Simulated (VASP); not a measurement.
Data:

```yaml
crystal:
  lattice:
    - [-2.26106, 2.26106, 2.22764]
    - [2.26106, -2.26106, 2.22764]
    - [2.19423, 2.19423, -2.22764]
  atoms:
    - { symbol: Eu, position: [0.00000, 0.00000, 0.00000] }
```

All values below come from PBE GGA, VASP's PBE PAW potentials (set 64) (plane waves; VASP). Settings: 480 eV cut-off, 10×10×10 Γ-centred mesh, first-order Methfessel-Paxton smearing of 0.10 eV, potentials Eu_2.

The 4f electrons are frozen in the core of the lanthanide potential, so 4f levels, which can set the real gap, and their magnetism are missing.

Task: Estimate the energy per atom (σ→0), band gap (on the k-mesh) with the smallest direct gap where there is one.

Result: 
- band gap (on the k-mesh): none (metal, semimetal or under 0.01 eV)
- energy per atom (σ→0): -1.858 eV/atom

Only differences to runs with the same potentials and settings are physical.

The compound is Eu in the bcc structure. This cell was strained or had an atom moved on purpose.
